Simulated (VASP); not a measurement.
OSZICAR of a VASP run on ZrO$_{2}$ (fluorite):

### OSZICAR
```
       N       E                     dE             d eps       ncg     rms          rms(c)
DAV:   1     0.196915491896E+03    0.19692E+03   -0.16500E+04   928   0.181E+03
DAV:   2    -0.522234676725E+02   -0.24914E+03   -0.24460E+03  1184   0.428E+02
DAV:   3    -0.615261531971E+02   -0.93027E+01   -0.92928E+01  1480   0.833E+01
DAV:   4    -0.617743562504E+02   -0.24820E+00   -0.24813E+00  1208   0.993E+00
DAV:   5    -0.617778310128E+02   -0.34748E-02   -0.34747E-02  1312   0.102E+00    0.278E+01
DAV:   6    -0.452002447719E+02    0.16578E+02   -0.19329E+01  1216   0.433E+01    0.917E+00
DAV:   7    -0.464585253916E+02   -0.12583E+01   -0.25817E+00  1008   0.141E+01    0.462E+00
DAV:   8    -0.461232201847E+02    0.33531E+00   -0.24214E+00  1032   0.163E+01    0.264E+00
DAV:   9    -0.456435218267E+02    0.47970E+00   -0.93680E-01   976   0.114E+01    0.125E+00
DAV:  10    -0.458185884292E+02   -0.17507E+00   -0.10628E-01  1192   0.358E+00    0.714E-01
DAV:  11    -0.458369351421E+02   -0.18347E-01   -0.63660E-03  1224   0.864E-01    0.563E-01
DAV:  12    -0.458253939995E+02    0.11541E-01   -0.91190E-03  1072   0.773E-01    0.358E-01
DAV:  13    -0.458242170309E+02    0.11770E-02   -0.74061E-03  1088   0.655E-01    0.817E-02
DAV:  14    -0.458244283478E+02   -0.21132E-03   -0.18103E-04  1256   0.144E-01    0.657E-02
DAV:  15    -0.458241146614E+02    0.31369E-03   -0.81902E-05  1264   0.995E-02    0.517E-02
DAV:  16    -0.458244469575E+02   -0.33230E-03   -0.38473E-04   960   0.178E-01    0.235E-02
DAV:  17    -0.458244410017E+02    0.59558E-05   -0.17270E-05  1408   0.349E-02    0.145E-02
DAV:  18    -0.458244463628E+02   -0.53611E-05   -0.12485E-05  1016   0.307E-02    0.503E-03
DAV:  19    -0.458244467067E+02   -0.34384E-06   -0.11524E-06   760   0.145E-02
   1 F= -.43839411E+02 E0= -.43839411E+02  d E =-.438394E+02
```

Question: Which electronic solver shows in the log?

Answer: It is blocked Davidson (ALGO = Normal, or the opening steps of other solvers). The INCAR had ALGO = Normal.

Question: Can the final energy be trusted as converged?

Answer: The run converged. It stopped with EDIFF = 1E-6, NELM = 100, NSW = 40 and EDIFFG = -0.02 after 1 ionic step (r2SCAN meta-GGA, plane waves, VASP's PBE PAW potentials (set 64)).

The compound is ZrO2 in the fluorite structure, the high-temperature cubic form, which is unstable at 0 K; the monoclinic form is the stable one. This run is itself a relaxation under an external pressure of 10 GPa (PSTRESS = 100), so the F and E0 of the last line are enthalpies: they hold the pV term and lie above the last electronic energy, -45.824 eV.
